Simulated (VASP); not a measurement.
CaF$_{2}$ (fluorite): the PBEsol mean ε∞ (DFPT) against the volume, with the cell scaled uniformly; PBEsol's own equilibrium is at 13.323 Å³/atom. VASP (PAW), 520 eV cut-off, 8×8×8 Γ-centred mesh, Gaussian smearing of 0.010 eV, potentials Ca_sv F.  Fit the value as a straight line in ln V.

```csv
V (Å³/atom),PBEsol mean ε∞ (DFPT)
12.124,2.38
12.523,2.36
12.923,2.33
13.323,2.31
13.723,2.29
14.122,2.28
```

Fit the rows as the text says and predict the value at 11.724.

The slope against ln V is -0.69. The line misses the rows by up to 0.01 and gives 2.40 at 11.724. The run gave 2.40, -0.00 from the line.

Left out are failed runs and those whose mesh is unfit for this quantity.

The compound is CaF2 in the fluorite structure.
